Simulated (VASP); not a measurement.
Write the native input for VASP 6.6.1 that does the following.

| Item | Value |
| --- | --- |
| Task | single point |
| Functional | PBE |
| Potentials or basis | VASP PAW PBE potentials, release 64 (Br, Y_sv, Au) |
| Cutoff | 520 eV |
| k mesh | 4 × 4 × 2 |
| Occupations | fermi-dirac, width 0.05 eV |
| Spin | no spin polarisation |
| Dipole correction | no |
| Further INCAR settings | ALGO = Normal; EDIFF = 1e-06; NBANDS = 38 |

The structure of YAuBr lies in POSCAR:

```
YAuBr
1.0
    2.2503660000      4.0381350000      0.0101210000
   -2.4473590000      4.1518690000     -0.0756830000
    0.1364700000     -0.0602030000      7.3714280000
Br Y Au
2 2 2
Direct
    0.6889821456      0.6430370706      0.4746872365
    0.3300504971      0.3272791235      0.9863713008
   -0.0137473580      1.0186954961      0.2399807837
    0.9829334847      0.0048410334      0.7479933487
    0.6613806837      0.6682074896      0.0735253893
    0.3715464418      0.3224987195      0.5651400582
```

The cell was built by a generator and needn't be a form met in nature.

These files were run (other wordings do the same):

INCAR

```
SYSTEM = YAuBr
PREC = Accurate
ENCUT = 520
EDIFF = 1E-6
ISMEAR = -1
SIGMA = 0.05
LREAL = .FALSE.
LASPH = .TRUE.
NELM = 100
ALGO = Normal
ISIF = 2
LWAVE = .FALSE.
LCHARG = .FALSE.
GGA = PE
NBANDS = 38
```

KPOINTS

```
regular mesh
0
G
  4 4 2
  0 0 0
```

Potentials or basis: VASP PAW PBE potentials, release 64 (Br, Y_sv, Au).

Run with:

```console
$ cat potpaw_PBE.64/Br/POTCAR potpaw_PBE.64/Y_sv/POTCAR potpaw_PBE.64/Au/POTCAR > POTCAR
$ mpirun -np 1 vasp_std > vasp.out
```

Results of the run:

The pressure is 6.4 GPa, the largest force is 0.917 eV/Å and the band gap on the k mesh is none (metal or under the smearing width).

Caveat: the k mesh is coarse (spacing up to 0.43 Å⁻¹), so the values aren't converged.

Wall time 84 s on 1 thread of Intel(R) Xeon(R) Platinum 8488C (Sapphire Rapids), on a shared host, peak memory 0.32 GiB.
